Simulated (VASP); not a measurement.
All values below come from MS2 meta-GGA, VASP's PBE PAW potentials (set 64) (plane waves; VASP).

Input for VASP

**KPOINTS**
```
Automatic mesh
0
Gamma
6 6 6
0 0 0
```

INCAR:
```
SYSTEM  =  Li2S
PREC  =  Accurate; ENCUT  =  520; LREAL  =  .False.
LASPH  =  .True.
EDIFF  =  1E-6; NELM  =  100; ALGO  =  Normal
LMIXTAU  =  .True.
ISMEAR  =  0; SIGMA  =  0.05
METAGGA  =  MS2
IBRION  =  2; NSW  =  60; ISIF  =  3
EDIFFG  =  -0.02
LWAVE  =  .False.; LCHARG  =  .False.
```

### POSCAR
```
Li2S
1
    0.0000000000     2.8272200709     2.8272200709
    2.8272200709     0.0000000000     2.8272200709
    2.8272200709     2.8272200709     0.0000000000
Li S
2 1
Direct
  0.2500000000   0.2500000000   0.2500000000
  0.7500000000   0.7500000000   0.7500000000
  0.0000000000   0.0000000000   0.0000000000
```

POTCAR, in this order: Li_sv S (PBE.64 set). Program: vasp_std.

Output

OUTCAR:
```
 ion  position               nearest neighbor table
   1  0.250  0.250  0.250-   3 2.45   3 2.45   3 2.45   3 2.45
   2  0.750  0.750  0.750-   3 2.45   3 2.45   3 2.45   3 2.45
   3  0.000  0.000  0.000-   2 2.45   2 2.45   2 2.45   1 2.45   1 2.45   1 2.45   2 2.45   1 2.45
  LATTYP: Found a face centered cubic cell.
 ALAT       =     5.6544401418
 Subroutine PRICEL returns:
 Original cell was already a primitive cell.
 Subroutine GETGRP returns: Found 48 space group operations
The static configuration has the point symmetry O_h .
The dynamic configuration has the point symmetry O_h .
 Subroutine INISYM returns: Found 48 space group operations
 Subroutine IBZKPT returns following result:
 Found     16 irreducible k-points:

 Following reciprocal coordinates:
            Coordinates               Weight
  0.000000  0.000000  0.000000      1.000000
  0.166667  0.000000  0.000000      8.000000
  0.333333  0.000000  0.000000      8.000000
  0.500000  0.000000  0.000000      4.000000
  0.166667  0.166667  0.000000      6.000000
  0.333333  0.166667  0.000000     24.000000
  0.500000  0.166667  0.000000     24.000000
 -0.333333  0.166667  0.000000     24.000000
 -0.166667  0.166667  0.000000     12.000000
  0.333333  0.333333  0.000000      6.000000
  0.500000  0.333333  0.000000     24.000000
 -0.333333  0.333333  0.000000     12.000000
  0.500000  0.500000  0.000000      3.000000
  0.500000  0.333333  0.166667     24.000000
 -0.333333  0.333333  0.166667     24.000000
 -0.333333  0.500000  0.166667     12.000000
   k-points           NKPTS =     16   k-points in BZ     NKDIM =     16   number of bands    NBANDS=     10
   number of dos      NEDOS =    301   number of ions     NIONS =      3
   total plane-waves  NPLWV =  27000
   dimension x,y,z NGX =    30 NGY =   30 NGZ =   30
   dimension x,y,z NGXF=    60 NGYF=   60 NGZF=   60
   ions per type =               2   1
   PREC   = accura    normal or accurate (medium, high low for compatibility)
   ISTART =      0    job   : 0-new  1-cont  2-samecut
   ICHARG =      2    charge: 1-file 2-atom 10-const
   ISPIN  =      1    spin polarized calculation?
   LNONCOLLINEAR =      F non collinear calculations
   LSORBIT =      F    spin-orbit coupling
   INIWAV =      1    electr: 0-lowe 1-rand  2-diag
   ENCUT  =  520.0 eV  38.22 Ry    6.18 a.u.   7.43  7.43  7.43*2*pi/ulx,y,z
   NELM   =    100;   NELMIN=  2; NELMDL= -5     # of ELM steps
   EDIFF  = 0.1E-05   stopping-criterion for ELM
   LREAL  =      F    real-space projection
   NLSPLINE    = F    spline interpolate recip. space projectors
   LMAXMIX     =    2 max onsite mixed and CHGCAR
   VOSKOWN=      0    Vosko Wilk Nusair interpolation
   EDIFFG = -.2E-01   stopping-criterion for IOM
   NSW    =     60    number of steps for IOM
   NBLOCK =      1;   KBLOCK =     60    inner block; outer block
   IBRION =      2    ionic relax: 0-MD 1-quasi-New 2-CG
   NFREE  =      1    steps in history (QN), initial steepest desc. (CG)
   ISIF   =      3    stress and relaxation
   ISYM   =      2    0-nonsym 1-usesym 2-fastsym
   TEIN   =    0.0    initial temperature
   TEBEG  =    0.0;   TEEND  =   0.0 temperature during run
   SMASS  =  -3.00    Nose mass-parameter (am)
   PSTRESS=    0.0 pullay stress
   NELECT =      12.0000    total number of electrons
   EFERMI =   0.00;   METHOD = LEGACY
   ISMEAR =     0;   SIGMA  =   0.05  broadening in eV -4-tet -1-fermi 0-gaus
   IALGO  =     38    algorithm
   LDIAG  =      T    sub-space diagonalisation (order eigenvalues)
   IMIX   =      4    mixing-type and parameters
     AMIX     =   0.40;   BMIX     =  1.00
     AMIX_MAG =   1.60;   BMIX_MAG =  1.00
     AMIN     =   0.10
   METAGGA = MS2    functional components
   VOSKOWN =     0    Vosko Wilk Nusair interpolation
...
```

OSZICAR:
```
       N       E                     dE             d eps       ncg     rms          rms(c)
DAV:   1     0.244800243799E+02    0.24480E+02   -0.53865E+03   320   0.111E+03
DAV:   2    -0.194138850874E+02   -0.43894E+02   -0.42578E+02   404   0.191E+02
DAV:   3    -0.242934087460E+02   -0.48795E+01   -0.48671E+01   534   0.541E+01
DAV:   4    -0.245281457074E+02   -0.23474E+00   -0.23459E+00   500   0.119E+01
DAV:   5    -0.245315542101E+02   -0.34085E-02   -0.34083E-02   478   0.143E+00    0.651E+00
DAV:   6    -0.177745817517E+02    0.67570E+01   -0.21390E+00   324   0.184E+01    0.226E+00
DAV:   7    -0.188341971451E+02   -0.10596E+01   -0.97239E-01   326   0.112E+01    0.348E+00
DAV:   8    -0.187733035174E+02    0.60894E-01   -0.66668E-02   334   0.307E+00    0.274E+00
DAV:   9    -0.186980967567E+02    0.75207E-01   -0.19813E-01   322   0.622E+00    0.215E+00
DAV:  10    -0.185480142570E+02    0.15008E+00   -0.68676E-01   322   0.925E+00    0.569E-01
DAV:  11    -0.185511914211E+02   -0.31772E-02   -0.34804E-02   384   0.293E+00    0.728E-01
DAV:  12    -0.185544091587E+02   -0.32177E-02   -0.64457E-02   324   0.431E+00    0.212E-01
DAV:  13    -0.185527927825E+02    0.16164E-02   -0.43722E-04   546   0.246E-01    0.218E-01
DAV:  14    -0.185648427100E+02   -0.12050E-01   -0.34441E-03   324   0.877E-01    0.153E-01
DAV:  15    -0.186074541133E+02   -0.42611E-01   -0.41741E-02   320   0.301E+00    0.304E-01
DAV:  16    -0.186102641717E+02   -0.28101E-02   -0.31270E-03   454   0.674E-01    0.375E-01
DAV:  17    -0.186110640199E+02   -0.79985E-03   -0.47512E-04   348   0.351E-01    0.418E-01
DAV:  18    -0.186091718464E+02    0.18922E-02   -0.19597E-03   426   0.374E-01    0.291E-01
DAV:  19    -0.186076684171E+02    0.15034E-02   -0.24302E-03   364   0.637E-01    0.266E-01
DAV:  20    -0.186081235922E+02   -0.45518E-03   -0.57858E-04   498   0.250E-01    0.394E-01
DAV:  21    -0.186084381099E+02   -0.31452E-03   -0.27382E-03   332   0.429E-01    0.214E-01
DAV:  22    -0.186083544715E+02    0.83638E-04   -0.43109E-04   390   0.185E-01    0.287E-01
DAV:  23    -0.186084210358E+02   -0.66564E-04   -0.17185E-04   326   0.176E-01    0.249E-01
DAV:  24    -0.186082200516E+02    0.20098E-03   -0.58906E-04   324   0.332E-01    0.150E-01
DAV:  25    -0.186085286411E+02   -0.30859E-03   -0.10191E-04   328   0.152E-01    0.130E-01
DAV:  26    -0.186084499994E+02    0.78642E-04   -0.65238E-05   480   0.781E-02    0.870E-02
DAV:  27    -0.186085171631E+02   -0.67164E-04   -0.37789E-05   406   0.808E-02    0.475E-02
DAV:  28    -0.186085221793E+02   -0.50161E-05   -0.20190E-05   476   0.505E-02    0.211E-02
DAV:  29    -0.186085260459E+02   -0.38666E-05   -0.50081E-06   412   0.332E-02    0.648E-03
DAV:  30    -0.186085259567E+02    0.89207E-07   -0.58716E-07   326   0.116E-02
   1 F= -.18608526E+02 E0= -.18608526E+02  d E =-.186085E+02
       N       E                     dE             d eps       ncg     rms          rms(c)
DAV:   1    -0.186103393474E+02   -0.18133E-02   -0.54010E-02   332   0.182E+00    0.467E-01
DAV:   2    -0.186098206093E+02    0.51874E-03   -0.78989E-03   378   0.863E-01    0.222E-01
DAV:   3    -0.186089145101E+02    0.90610E-03   -0.17102E-03   324   0.416E-01    0.162E-01
DAV:   4    -0.186094579750E+02   -0.54346E-03   -0.38690E-04   324   0.294E-01    0.124E-01
DAV:   5    -0.186074454081E+02    0.20126E-02   -0.12375E-03   320   0.527E-01    0.286E-02
DAV:   6    -0.186094753841E+02   -0.20300E-02   -0.10479E-03   320   0.465E-01    0.728E-03
DAV:   7    -0.186094789594E+02   -0.35753E-05   -0.62571E-05   384   0.921E-02    0.626E-03
DAV:   8    -0.186094806429E+02   -0.16835E-05   -0.25745E-06   440   0.192E-02    0.617E-03
DAV:   9    -0.186094823711E+02   -0.17282E-05   -0.80993E-07   410   0.116E-02    0.830E-03
DAV:  10    -0.186094787346E+02    0.36365E-05   -0.43529E-06   402   0.220E-02    0.271E-03
DAV:  11    -0.186094799828E+02   -0.12482E-05   -0.52859E-07   268   0.100E-02    0.163E-03
DAV:  12    -0.186094816284E+02   -0.16456E-05   -0.10414E-07   172   0.480E-03    0.606E-04
DAV:  13    -0.186094820104E+02   -0.38198E-06   -0.24999E-08   172   0.280E-03
   2 F= -.18609482E+02 E0= -.18609482E+02  d E =-.956054E-03
```

**OUTCAR**
```
------------------------ aborting loop because EDIFF is reached ----------------------------------------
  FORCE on cell =-STRESS in cart. coord.  units (eV):
  Direction    XX          YY          ZZ          XY          YZ          ZX
  --------------------------------------------------------------------------------------
  Total       -0.0530713     -0.0530713     -0.0530713     -0.0000000     -0.0000000      0.0000000
  in kB       -1.8978261     -1.8978261     -1.8978261     -0.0000000     -0.0000000      0.0000000
  external PRESSURE =      -1.8978261 kB  Pullay stress =       0.0000000 kB
  volume of cell :       44.80
      direct lattice vectors                 reciprocal lattice vectors
    -0.000000000  2.818996381  2.818996381    -0.177368089  0.177368089  0.177368089
     2.818996381  0.000000000  2.818996381     0.177368089 -0.177368089  0.177368089
     2.818996381  2.818996381 -0.000000000     0.177368089  0.177368089 -0.177368089
 POSITION                                       TOTAL-FORCE (eV/Angst)
 -----------------------------------------------------------------------------------
      1.40950      1.40950      1.40950         0.000000      0.000000      0.000000
      4.22849      4.22849      4.22849         0.000000     -0.000000     -0.000000
      2.81900      0.00000      2.81900        -0.000000     -0.000000     -0.000000
 -----------------------------------------------------------------------------------
    total drift:                                0.000000     -0.000000      0.000000
  FREE ENERGIE OF THE ION-ELECTRON SYSTEM (eV)
  ---------------------------------------------------
  free  energy   TOTEN  =       -18.6094820104 eV

  energy  without entropy=      -18.6094820104  energy(sigma->0) =      -18.60948201

 reached required accuracy - stopping structural energy minimisation
```
(Selected blocks of OUTCAR.)

### CONTCAR
```
Li2S
   1.00000000000000
    -0.0000000000000000    2.8189963808679228    2.8189963808679228
     2.8189963808679228    0.0000000000000000    2.8189963808679228
     2.8189963808679228    2.8189963808679228   -0.0000000000000000
  Li              S
     2     1
Direct
     0.2500000000000000    0.2500000000000000    0.2500000000000000
     0.7500000000000000    0.7500000000000000    0.7500000000000000
     0.0000000000000000    1.0000000000000000    0.0000000000000000
```

The compound is Li2S in the antifluorite structure. This run relaxes it. Symmetry was kept, so distortions that lower it aren't found. The start is the result of an earlier pass.
